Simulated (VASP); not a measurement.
Energy against volume of NbC (rock salt). All values below come from PBE GGA with D4 dispersion, VASP's PBE PAW potentials (set 64) (plane waves; VASP). Run with 520 eV cut-off, 14×14×14 Γ-centred mesh, first-order Methfessel-Paxton smearing of 0.10 eV, potentials Nb_sv C.

```json
[
 {"V (Å³/atom)": "10.408", "E (eV/atom)": "-10.56414"},
 {"V (Å³/atom)": "10.740", "E (eV/atom)": "-10.59736"},
 {"V (Å³/atom)": "11.072", "E (eV/atom)": "-10.60788"},
 {"V (Å³/atom)": "11.404", "E (eV/atom)": "-10.59899"}
]
```

Question: Fit these four points and predict the energy of the run at 11.736 Å³/atom.

Answer: A cubic in V^(−2/3), the third-order Birch-Murnaghan form, passes through the four points with V0 = 11.08 Å³/atom and B0 = 311 GPa, and gives -10.5735 eV/atom there. The run gave -10.5735 eV/atom, -0.0 meV/atom from the fit; all five points give B0 = 311 GPa.

The compound is NbC in the rock salt structure. It was relaxed first.
